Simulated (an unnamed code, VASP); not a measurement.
**Cross-check of Si between VASP and the unnamed code**

Wanted: the spread between two codes on one cell, functional and k mesh.

Program: the unnamed code. Level of theory: plane waves, with VASP 6.6.1 beside it; single point at PBEsol. Results are calculated unless marked as measured.

### Step 1. The starting structure

The cell holds 54 atoms: 54 Si. Its edges and angles: a = 11.537 Å, b = 11.537 Å, c = 11.537 Å, α = 60.0°, β = 60.0°, γ = 60.0°. It derives from Si.

### Step 2. VASP: single point, PBEsol

With cell and atoms fixed, the geometry can't cause a difference; cores, projectors, grids and the points listed under the comparison can.

Lines of VASP's logs that name or quote its potential files are left out.

Contents of INCAR:

```
SYSTEM = Si
PREC = Normal
ENCUT = 300
EDIFF = 1E-05
NELM = 120
ISMEAR = 0
SIGMA = 0.05
LREAL = Auto
ALGO = Fast
GGA = PS
NBANDS = 152
LORBIT = 11
LWAVE = .FALSE.
LCHARG = .FALSE.
NCORE = 8
```

Contents of POSCAR:

```
Si
1.0
    0.0000000000      8.1580898211      8.1580898211
    8.1580898211      0.0000000000      8.1580898211
    8.1580898211      8.1580898211      0.0000000000
Si
54
Direct
    0.0000000000      0.0000000000      0.0000000000
    0.0000000000      0.0000000000      0.3333333333
    0.0000000000      0.0000000000      0.6666666667
    0.0000000000      0.3333333333      0.0000000000
    0.0000000000      0.3333333333      0.3333333333
    0.0000000000      0.3333333333      0.6666666667
    0.0000000000      0.6666666667      0.0000000000
    0.0000000000      0.6666666667      0.3333333333
    0.0000000000      0.6666666667      0.6666666667
    0.3333333333      0.0000000000      0.0000000000
    0.3333333333      0.0000000000      0.3333333333
    0.3333333333      0.0000000000      0.6666666667
    0.3333333333      0.3333333333      0.0000000000
    0.3333333333      0.3333333333      0.3333333333
    0.3333333333      0.3333333333      0.6666666667
    0.3333333333      0.6666666667      0.0000000000
    0.3333333333      0.6666666667      0.3333333333
    0.3333333333      0.6666666667      0.6666666667
    0.6666666667      0.0000000000      0.0000000000
    0.6666666667      0.0000000000      0.3333333333
    0.6666666667      0.0000000000      0.6666666667
    0.6666666667      0.3333333333      0.0000000000
    0.6666666667      0.3333333333      0.3333333333
    0.6666666667      0.3333333333      0.6666666667
    0.6666666667      0.6666666667      0.0000000000
    0.6666666667      0.6666666667      0.3333333333
    0.6666666667      0.6666666667      0.6666666667
    0.0833333333      0.0833333333      0.0833333333
    0.0833333333      0.0833333333      0.4166666667
    0.0833333333      0.0833333333      0.7500000000
    0.0833333333      0.4166666667      0.0833333333
    0.0833333333      0.4166666667      0.4166666667
    0.0833333333      0.4166666667      0.7500000000
    0.0833333333      0.7500000000      0.0833333333
    0.0833333333      0.7500000000      0.4166666667
    0.0833333333      0.7500000000      0.7500000000
    0.4166666667      0.0833333333      0.0833333333
    0.4166666667      0.0833333333      0.4166666667
    0.4166666667      0.0833333333      0.7500000000
    0.4166666667      0.4166666667      0.0833333333
    0.4166666667      0.4166666667      0.4166666667
    0.4166666667      0.4166666667      0.7500000000
    0.4166666667      0.7500000000      0.0833333333
    0.4166666667      0.7500000000      0.4166666667
    0.4166666667      0.7500000000      0.7500000000
    0.7500000000      0.0833333333      0.0833333333
    0.7500000000      0.0833333333      0.4166666667
    0.7500000000      0.0833333333      0.7500000000
    0.7500000000      0.4166666667      0.0833333333
    0.7500000000      0.4166666667      0.4166666667
    0.7500000000      0.4166666667      0.7500000000
    0.7500000000      0.7500000000      0.0833333333
    0.7500000000      0.7500000000      0.4166666667
    0.7500000000      0.7500000000      0.7500000000
```

Contents of KPOINTS:

```
Automatic mesh
0
Gamma
1 1 1
0 0 0
```

The projector-augmented-wave data sets are Si (PBE family, release 64).

Launch:

```bash
mpirun -np 8 vasp_gam
```

Numbers of over 12 decimals in the logs are rounded to 6 here.

What it wrote:

```text
[banner, memory and clock lines left out]
running    8 mpi-ranks, on    1 nodes
[...]
|                                                                             |
|           W    W    AA    RRRRR   N    N  II  N    N   GGGG   !!!           |
|           W    W   A  A   R    R  NN   N  II  NN   N  G    G  !!!           |
|           W    W  A    A  R    R  N N  N  II  N N  N  G       !!!           |
|           W WW W  AAAAAA  RRRRR   N  N N  II  N  N N  G  GGG   !            |
|           WW  WW  A    A  R   R   N   NN  II  N   NN  G    G                |
|           W    W  A    A  R    R  N    N  II  N    N   GGGG   !!!           |
|                                                                             |
|     For optimal performance we recommend to set                             |
|       NCORE = 2 up to number-of-cores-per-socket                            |
|     NCORE specifies how many cores store one orbital (NPAR=cpu/NCORE).      |
|     This setting can greatly improve the performance of VASP for DFT.       |
[...]
|                                                                             |
|     You enforced a specific xc type in the INCAR file but a different       |
|     [... a line on the potential file left out ...]
|     I HOPE YOU KNOW WHAT YOU ARE DOING!                                     |
|                                                                             |

 LDA part: xc-table for (Slater+PW92), standard interpolation
 POSCAR, INCAR and KPOINTS ok, starting setup
[...]
entering main loop
       N       E                     dE             d eps       ncg     rms          rms(c)
DAV:   1     0.754701897441E+03    0.75470E+03   -0.66432E+04   304   0.795E+02
DAV:   2    -0.211591161035E+03   -0.96629E+03   -0.89419E+03   424   0.170E+02
DAV:   3    -0.298291856445E+03   -0.86701E+02   -0.84337E+02   360   0.478E+01
DAV:   4    -0.300838841668E+03   -0.25470E+01   -0.25210E+01   376   0.925E+00
[...]
RMM:  16    -0.292948036038E+03    0.11707E-04   -0.81019E-06   165   0.637E-03    0.159E-01
RMM:  17    -0.292948021437E+03    0.14600E-04   -0.51945E-06   155   0.448E-03    0.158E-01
RMM:  18    -0.292948028896E+03   -0.74582E-05   -0.12921E-06   149   0.242E-03
   1 F= -.29294803E+03 E0= -.29294803E+03  d E =-.482137E-14
```

OUTCAR, selected parts (step 2):

```text
  Total       11.7401852     11.7401852     11.7401852      0.0000000      0.0000000     -0.0000000
  in kB       17.3216829     17.3216829     17.3216829      0.0000000      0.0000000     -0.0000000
  external PRESSURE =      17.3216829 kB  Pullay stress =       0.0000000 kB

 POSITION                                       TOTAL-FORCE (eV/Angst)
 -----------------------------------------------------------------------------------
      0.00000      0.00000      0.00000         0.000000      0.000000      0.000000
      2.71936      2.71936      0.00000         0.000000      0.000000      0.000000
      5.43873      5.43873      0.00000         0.000000     -0.000000      0.000000
      2.71936      0.00000      2.71936         0.000000      0.000000      0.000000
      5.43873      2.71936      2.71936         0.000000      0.000000      0.000000
      8.15809      5.43873      2.71936         0.000000      0.000000      0.000000
      5.43873      0.00000      5.43873         0.000000      0.000000      0.000000
      8.15809      2.71936      5.43873         0.000000      0.000000      0.000000
     10.87745      5.43873      5.43873         0.000000     -0.000000      0.000000
      0.00000      2.71936      2.71936         0.000000      0.000000      0.000000
      2.71936      5.43873      2.71936         0.000000      0.000000      0.000000
      5.43873      8.15809      2.71936         0.000000     -0.000000      0.000000
      2.71936      2.71936      5.43873         0.000000      0.000000      0.000000
      5.43873      5.43873      5.43873         0.000000      0.000000      0.000000
[...]
-----------------------------------------------------------------------------------
    total drift:                                0.000000      0.000000     -0.000000

  FREE ENERGIE OF THE ION-ELECTRON SYSTEM (eV)
  ---------------------------------------------------
  free  energy   TOTEN  =      -292.9480288956 eV

  energy  without entropy=     -292.9480288956  energy(sigma->0) =     -292.94802890

[... 3 further parts left out ...]
[key lines of the parts left out:]
E-fermi :   6.1362
```

The PAW data sets were made with PBE, which is usual practice but a small mismatch for other functionals.

### Step 3. The unnamed code: single point, PBEsol

The unnamed code runs on its default PAW (the set named soft_2) files.

The same cell, functional, mesh and smearing now go to the unnamed code, which takes its cutoff from its data sets.

Contents of input.yaml:

```yaml
crystal:
  lattice:
    - [0.0, 8.1580898211, 8.1580898211]
    - [8.1580898211, 0.0, 8.1580898211]
    - [8.1580898211, 8.1580898211, 0.0]
  atoms:
    - { symbol: Si, position: [0.0, 0.0, 0.0] }
    - { symbol: Si, position: [0.0, 0.0, 0.3333333333] }
    - { symbol: Si, position: [0.0, 0.0, 0.6666666667] }
    - { symbol: Si, position: [0.0, 0.3333333333, 0.0] }
    - { symbol: Si, position: [0.0, 0.3333333333, 0.3333333333] }
    - { symbol: Si, position: [0.0, 0.3333333333, 0.6666666667] }
    - { symbol: Si, position: [0.0, 0.6666666667, 0.0] }
    - { symbol: Si, position: [0.0, 0.6666666667, 0.3333333333] }
    - { symbol: Si, position: [0.0, 0.6666666667, 0.6666666667] }
    - { symbol: Si, position: [0.3333333333, 0.0, 0.0] }
    - { symbol: Si, position: [0.3333333333, 0.0, 0.3333333333] }
    - { symbol: Si, position: [0.3333333333, 0.0, 0.6666666667] }
    - { symbol: Si, position: [0.3333333333, 0.3333333333, 0.0] }
    - { symbol: Si, position: [0.3333333333, 0.3333333333, 0.3333333333] }
    - { symbol: Si, position: [0.3333333333, 0.3333333333, 0.6666666667] }
    - { symbol: Si, position: [0.3333333333, 0.6666666667, 0.0] }
    - { symbol: Si, position: [0.3333333333, 0.6666666667, 0.3333333333] }
    - { symbol: Si, position: [0.3333333333, 0.6666666667, 0.6666666667] }
    - { symbol: Si, position: [0.6666666667, 0.0, 0.0] }
    - { symbol: Si, position: [0.6666666667, 0.0, 0.3333333333] }
    - { symbol: Si, position: [0.6666666667, 0.0, 0.6666666667] }
    - { symbol: Si, position: [0.6666666667, 0.3333333333, 0.0] }
    - { symbol: Si, position: [0.6666666667, 0.3333333333, 0.3333333333] }
    - { symbol: Si, position: [0.6666666667, 0.3333333333, 0.6666666667] }
    - { symbol: Si, position: [0.6666666667, 0.6666666667, 0.0] }
    - { symbol: Si, position: [0.6666666667, 0.6666666667, 0.3333333333] }
    - { symbol: Si, position: [0.6666666667, 0.6666666667, 0.6666666667] }
    - { symbol: Si, position: [0.0833333333, 0.0833333333, 0.0833333333] }
    - { symbol: Si, position: [0.0833333333, 0.0833333333, 0.4166666667] }
    - { symbol: Si, position: [0.0833333333, 0.0833333333, 0.75] }
    - { symbol: Si, position: [0.0833333333, 0.4166666667, 0.0833333333] }
    - { symbol: Si, position: [0.0833333333, 0.4166666667, 0.4166666667] }
    - { symbol: Si, position: [0.0833333333, 0.4166666667, 0.75] }
    - { symbol: Si, position: [0.0833333333, 0.75, 0.0833333333] }
    - { symbol: Si, position: [0.0833333333, 0.75, 0.4166666667] }
    - { symbol: Si, position: [0.0833333333, 0.75, 0.75] }
    - { symbol: Si, position: [0.4166666667, 0.0833333333, 0.0833333333] }
    - { symbol: Si, position: [0.4166666667, 0.0833333333, 0.4166666667] }
    - { symbol: Si, position: [0.4166666667, 0.0833333333, 0.75] }
    - { symbol: Si, position: [0.4166666667, 0.4166666667, 0.0833333333] }
    - { symbol: Si, position: [0.4166666667, 0.4166666667, 0.4166666667] }
    - { symbol: Si, position: [0.4166666667, 0.4166666667, 0.75] }
    - { symbol: Si, position: [0.4166666667, 0.75, 0.0833333333] }
    - { symbol: Si, position: [0.4166666667, 0.75, 0.4166666667] }
    - { symbol: Si, position: [0.4166666667, 0.75, 0.75] }
    - { symbol: Si, position: [0.75, 0.0833333333, 0.0833333333] }
    - { symbol: Si, position: [0.75, 0.0833333333, 0.4166666667] }
    - { symbol: Si, position: [0.75, 0.0833333333, 0.75] }
    - { symbol: Si, position: [0.75, 0.4166666667, 0.0833333333] }
    - { symbol: Si, position: [0.75, 0.4166666667, 0.4166666667] }
    - { symbol: Si, position: [0.75, 0.4166666667, 0.75] }
    - { symbol: Si, position: [0.75, 0.75, 0.0833333333] }
    - { symbol: Si, position: [0.75, 0.75, 0.4166666667] }
    - { symbol: Si, position: [0.75, 0.75, 0.75] }
hamiltonian:
  xc: pbesol
  pseudopotentials: { kind: paw }
kpoints:
  mp_grid: { grid: [1, 1, 1] }
scf:
  occupations: { method: gaussian, width: 0.05 }
  n_extra_bands: 17
output:
  forces: true
  stress: true
  eigenvalues: true
```

Launch:

```bash
dft run input.yaml --threads 8 --pin off --max-ram 18432MiB --backend cpu --events-out ev --progress --plain --runs-dir out
```

What it wrote:

```text
scf.n_extra_bands = 17 over 108 filled bands (N_el = 216.0): the run solves 125 bands
Engine: dft, aarch64-unknown-linux-gnu
Pseudopotentials: kind: paw
Pseudopotential: Si, paw, valence charge 4, recommended cutoff 420 eV (normal), Si.paw
Functional definition: PBEsol
  exchange = pbesol_x
  correlation = pbesol_c
Crystal: 54 atoms, lattice volume = 1085.914 Å³
Basis set: ecut = 420 eV, 21187 PW (Γ), exchange–correlation on 160×160×160 points (8 copies of the dense FFT grid, shifted against one another)
Bands: 125, of which v1, the nominal top of the filled ones, is band 108 counted from 1 (107 counted from 0)
Symmetry: 1296 space group operations
Space group: Fd-3m (ITA 227), of the structure as read, at distance tolerance 1.0e-4 Å
k-points: 1
Non-local potential: Si, projectors of the file, l = 0: 2, l = 1: 2, l = 2: 2
PAW form: soft (Blöchl's): semilocal exchange-correlation on the pseudo side does not see the compensation charge
PAW frozen core: Si, regenerated for the run's functional, and the local potential with it (the file was generated under x = pbe(κ = 0.804, μ = 0.219515), c = pbe(β = 0.066725))
PAW one-centre angular grid: Si, 110 points (default); XC on 64 Gauss nodes
Initial density: superposition of atomic densities (neutral atoms: chi_scale 0, normalization atom), corrected by the library's trained network
Initial wavefunctions: pseudopotential atomic-orbital guess
Functional: x = pbesol(κ = 0.804, μ = 0.123457), c = pbesol(β = 0.046)
SCF iter   1: F=—  HF=-33543.367501 eV  |F-HF|=—  |Δ(HF+E_count)|=         —  Δρ=3.34e-3  dr2=1.65e-1  ethr=1.77e-3  ⟨swp⟩=6.0  Hψ=569  notcnv=0
preconditioner: auto → Resta (q_TF=auto, 2.084 Å⁻¹)  ε∞=8.2  [insulator: Δε(μ)=0.609 eV  Ē_g=6.152 eV  σ=0.050 eV  W_gap=1.00  n_scr=168 (ndim 8)  ℏωp=16.6 eV  f_vac=0.000  D(μ)=0.00/eV (n_scr^D=0)  ε∞_Penn≈8.2]
SCF iter   2: F=—  HF=-33543.335585 eV  |F-HF|=—  |Δ(HF+E_count)|=   3.19e-2  Δρ=2.05e-3  dr2=6.81e-2  ethr=7.62e-5  ⟨swp⟩=1.0  Hψ=144  notcnv=0  defer=1
SCF iter   3: F=—  HF=-33543.319351 eV  |F-HF|=—  |Δ(HF+E_count)|=   1.62e-2  Δρ=3.76e-4  dr2=9.01e-4  ethr=3.15e-5  ⟨swp⟩=3.0  Hψ=272  notcnv=0  defer=1
SCF iter   4: F=—  HF=-33543.320436 eV  |F-HF|=—  |Δ(HF+E_count)|=   1.09e-3  Δρ=8.53e-5  dr2=1.45e-4  ethr=4.17e-7  ⟨swp⟩=2.0  Hψ=179  notcnv=0  defer=1
SCF iter   5: F=—  HF=-33543.320577 eV  |F-HF|=—  |Δ(HF+E_count)|=   1.41e-4  Δρ=8.58e-6  dr2=5.38e-7  ethr=6.72e-8  ⟨swp⟩=2.0  Hψ=222  notcnv=0  defer=1
SCF iter   6: F=—  HF=-33543.320999 eV  |F-HF|=—  |Δ(HF+E_count)|=   4.22e-4  Δρ=7.10e-7  dr2=3.52e-9  ethr=4.63e-11  ⟨swp⟩=19.0  Hψ=784  notcnv=0
SCF iter   7: F=-33543.320999 eV  HF=-33543.320999 eV  |F-HF|=1.53e-10  |Δ(HF+E_count)|=   9.22e-9  Δρ=1.01e-7  dr2=9.78e-11  ethr=1.63e-12  ⟨swp⟩=1.0  Hψ=328  notcnv=0
SCF 1 converged in 7 iterations: F = -33543.320999 eV  dr2 = 9.78e-11
  greatest PAW one-centre occupation: 0.614 electrons in one spin orbital (limit 2), on the Si atom at site 53 (counted from 0), in its partial waves of l = 0
SCF converged after 7 iterations
Free energy (F): -33543.320999 eV
Harris-Foulkes:  -33543.320999 eV  (|F-HF|=1.53e-10)
Internal energy: -33543.320999 eV  (E = F + TS)
E sigma→0 (E₀):  -33543.320999 eV
Fermi energy:    6.533880 eV
--- Per-component energies (eV) ---
  E_band       = 266.358712
  E_kinetic    = 2217.741346
  E_local      = -1514.335008  (includes V_loc(G=0)·N_el)
  E_nonlocal   = 1398.443459
  E_hartree    = 418.016626
  E_xc         = -2952.013064
  E_vxc        = -2529.704956  (∫ρ·V_xc dr)
  E_paw        = -26951.626307  (= ΣΔE_a)
  E_vpaw       = -141.819964  (= ΣTr[D̂ρ^β])
  E_aug_tail   = 0.000308  (compensation charges beyond the density's cutoff)
  E_ewald      = -6161.252634
  E_core_change = 1.704275  (= ΣΔE_core)
  E_smearing   = -0.000000  (= −TS)
  E_closure    = -0.000000  (closes the sum)
  Σ components = -33543.320999   (vs F -33543.320999, Δ=0.00e0)
--- Forces (eV/Å), atoms counted from 1 ---
  atom   1  Si    -0.00000000     0.00000000     0.00000000
  atom   2  Si    -0.00000000     0.00000000     0.00000000
  atom   3  Si    -0.00000000     0.00000000     0.00000000
  atom   4  Si    -0.00000000     0.00000000     0.00000000
  atom   5  Si    -0.00000000    -0.00000000     0.00000000
  atom   6  Si    -0.00000000     0.00000000     0.00000000
  atom   7  Si    -0.00000000     0.00000000     0.00000000
  atom   8  Si    -0.00000000     0.00000000     0.00000000
  atom   9  Si    -0.00000000    -0.00000000     0.00000000
  atom  10  Si     0.00000000     0.00000000    -0.00000000
  atom  11  Si    -0.00000000     0.00000000    -0.00000000
  atom  12  Si     0.00000000    -0.00000000    -0.00000000
  atom  13  Si    -0.00000000     0.00000000     0.00000000
  atom  14  Si    -0.00000000     0.00000000     0.00000000
  atom  15  Si     0.00000000     0.00000000     0.00000000
  atom  16  Si    -0.00000000     0.00000000     0.00000000
  atom  17  Si    -0.00000000     0.00000000     0.00000000
  atom  18  Si    -0.00000000     0.00000000     0.00000000
  atom  19  Si    -0.00000000     0.00000000    -0.00000000
  atom  20  Si    -0.00000000     0.00000000    -0.00000000
  atom  21  Si    -0.00000000    -0.00000000    -0.00000000
  atom  22  Si    -0.00000000    -0.00000000    -0.00000000
  atom  23  Si    -0.00000000     0.00000000     0.00000000
  atom  24  Si    -0.00000000    -0.00000000     0.00000000
[...]
atom  47  Si    -0.00000000    -0.00000000     0.00000000
  atom  48  Si    -0.00000000    -0.00000000    -0.00000000
  atom  49  Si    -0.00000000    -0.00000000    -0.00000000
  atom  50  Si    -0.00000000    -0.00000000    -0.00000000
  atom  51  Si    -0.00000000     0.00000000    -0.00000000
  atom  52  Si    -0.00000000     0.00000000     0.00000000
  atom  53  Si    -0.00000000    -0.00000000     0.00000000
  atom  54  Si    -0.00000000     0.00000000     0.00000000
  max |Σ_I F_I| component: 3.68e-23 eV/Å
--- Stress (GPa, compression-positive) ---
        1.715123       0.000000       0.000000
       -0.000000       1.715123      -0.000000
       -0.000000       0.000000       1.715123
  P = ⅓ Tr σ = 1.7151 GPa (17.151 kbar)
--- Band table (eV) ---
  k-point 0: bands = [... 104 lower, 5.2339, 6.2468, 6.2468, 6.2468, 6.8239, 6.8239, 6.8239, 6.8239, ... 13 higher]
```

The job ended after 3.7 s (8 threads of Arm Neoverse N1, shared host; peak memory 0.89 GiB).

The column dr2 measures how far the density is from self-consistency, as an energy; F and HF (Harris–Foulkes) agree once it is small.

The run ends at a pressure of 1.72 GPa.

### Step 4. Differences

Known differences besides the PAW data sets themselves: the cutoff is 420 eV in the unnamed code and 300 eV in VASP (PREC = Normal, projectors in real space); the unnamed code makes its cores anew for this functional, VASP keeps those of its PBE data sets; VASP leaves aspherical gradient terms in its spheres out (LASPH is not set), the unnamed code keeps them. Total energies have different zeros and are not compared.

The two programs side by side:

| quantity | unnamed code | VASP | difference |
| --- | --- | --- | --- |
| pressure (GPa) | 1.72 | 1.73 | -0.02 |
| gap on the k mesh (eV) | 0.577 | 0.572 | +0.005 |

The unnamed code's pressure holds a Pulay correction of 0.03 GPa; VASP's holds none.

### Step 5. What came out

| Quantity | Value |
| --- | --- |
| difference in gap on the k mesh (single point, PBEsol) | 0.0048 eV |

In words: The difference in gap on the k mesh is 0.0048 eV (single point, PBEsol), within the 0.08 eV picked in this series as the mark of a large difference. Differences of this kind measure data sets and numerical settings, not the functional's error against experiment.

[Lines on the potential files, build, host, timing and source positions are cut from VASP's logs without a mark.]

[Logs are printed without paths, hosts, clocks, repeated set-up lines and the standing remarks that a program may print on its own settings, such as how far it seeks lower states.]

[Hosts, paths, dates, database ids (printed as entryN), source tags and the programs' standing remarks are cut or masked in the printed files.]
